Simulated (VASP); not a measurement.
Level of theory: PBEsol GGA, VASP's PBE PAW potentials (set 64) (plane waves; VASP).

A VASP calculation is set up with these files.

### INCAR
```
# general
SYSTEM =ZrN
PREC   =Accurate
ENCUT  =620
LREAL  =F
LASPH  =T

# electronic loop
EDIFF  =1E-6
NELM   =100
ALGO   =Normal
LMAXMIX=4

# smearing
ISMEAR =1
SIGMA  =0.1

# functional
GGA    =PS

# ions
IBRION =2
NSW    =40
ISIF   =3
EDIFFG =-0.02
PSTRESS=450

# output
LWAVE  =F
LCHARG =F
```

File KPOINTS:
```
Automatic mesh
0
Gamma
14 14 14
0 0 0
```

POSCAR:
```
ZrN
1
   -0.0000000000     2.1825379817     2.1825379817
    2.1825379817    -0.0000000000     2.1825379817
    2.1825379817     2.1825379817     0.0000000000
Zr N
1 1
Direct
  1.0000000000   1.0000000000   0.0000000000
  0.5000000000   0.5000000000   0.5000000000
```

POTCAR, in this order: Zr_sv N (PBE.64 set). Program: vasp_std.

Problem. What will the output report for the number of irreducible k-points (NKPTS), largest plane-wave count, number of space-group operations, FFT grid (NGX, NGY, NGZ)?

Solution. 
The number of irreducible k-points (NKPTS) is 104 and the largest plane-wave count comes out as 748. The number of space-group operations comes out as 48 and the FFT grid (NGX, NGY, NGZ) comes out as 28 × 28 × 28.

The compound is ZrN in the rock salt structure. It was relaxed first under an external pressure of 45 GPa. The electron count is odd and the run is not spin-polarised, which forces a metal.
